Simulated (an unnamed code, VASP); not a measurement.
## Two plane-wave programs on Al2Cl

INCAR

```
SYSTEM = Al2Cl
PREC = Accurate
ENCUT = 600
EDIFF = 1E-6
ISMEAR = 0
SIGMA = 0.1
LREAL = .FALSE.
LASPH = .TRUE.
NELM = 100
ALGO = Normal
ISIF = 3
LWAVE = .FALSE.
LCHARG = .FALSE.
GGA = PE
IBRION = 2
NSW = 90
EDIFFG = -0.04
```

The input KPOINTS:

```
Automatic mesh
0
G
  6 6 6
  0 0 0
```

The input POSCAR:

```
Al2Cl
1.0
    0.0000000000      3.1586756100      3.1586756100
    3.1586756100      0.0000000000      3.1586756100
    3.1586756100      3.1586756100      0.0000000000
Al Cl
2 1
Direct
    0.2500000000      0.2500000000      0.2500000000
    0.7500000000      0.7500000000      0.7500000000
    0.0000000000      0.0000000000      0.0000000000
```

Input for the unnamed code:

```yaml
crystal:
  lattice:
    - [0.0, 3.15867561, 3.15867561]
    - [3.15867561, 0.0, 3.15867561]
    - [3.15867561, 3.15867561, 0.0]
  atoms:
    - { symbol: Al, position: [0.25, 0.25, 0.25] }
    - { symbol: Al, position: [0.75, 0.75, 0.75] }
    - { symbol: Cl, position: [0.0, 0.0, 0.0] }
basis:
  ecutwfc: 420
kpoints:
  mp_grid: { grid: [6, 6, 6] }
hamiltonian:
  xc: pbe
scf:
  occupations: { method: gaussian, width: 0.1 }
  lower_state_search: "off"
output:
  forces: true
  stress: true
  eigenvalues: true
relax:
  adjacent_minimum: "off"
  f_tol: 0.04
  max_steps: 70
  cell: { stress_tol: 0.4 }
```

Change from the starting cell: species swapped into the Al2Au type (Fm-3m, No. 225).

Alike in both runs: task relaxation of cell and atoms; functional PBE; k mesh 6 × 6 × 6; occupations gaussian, width 0.1 eV; no spin polarisation.

|  | VASP | unnamed code |
| --- | --- | --- |
| version | VASP 6.6.1 | unnamed code |
| potentials or method | VASP PAW PBE potentials, release 64 (Al, Cl) | scalar-relativistic, plane waves, PAW |
| plane-wave cutoff (eV) | 600 | 420 |
| valence electrons in the cell | 13 | 13 |

The unnamed code gave:

```
gap on the k mesh at the Fermi level, each at its own relaxed structure (eV) : none
relaxed volume (Å³/atom)                                                     : 27.69
relaxed cell length with the largest relative difference (Å)                 : 4.897
energy change over the relaxation (meV/atom)                                 : -178
```

Which values does VASP return?

gap on the k mesh at the Fermi level, each at its own relaxed structure (eV): none; relaxed volume (Å³/atom): 28.14; relaxed cell length with the largest relative difference (Å): 4.924; energy change over the relaxation (meV/atom): -178.

A gap of «none» marks a metal or a gap that the smearing closes.

Caveats: the volume moved by over 15 % (VASP); an odd number of electrons without spin polarisation forces a metal; a magnetic or distorted state may lie lower.

How long it took:

- unnamed code: 5.3 s of wall time on 1 thread of an Arm Neoverse V1, started by `dft run input.yaml --threads 1 --pin off --max-ram 2048MiB --backend cpu --events-out ev --progress --plain --runs-dir out`.

Each run was timed once on a host shared with other jobs, which can slow it. The unnamed code's time covers its whole relaxation, of 5 steps. The unnamed code was a development build.
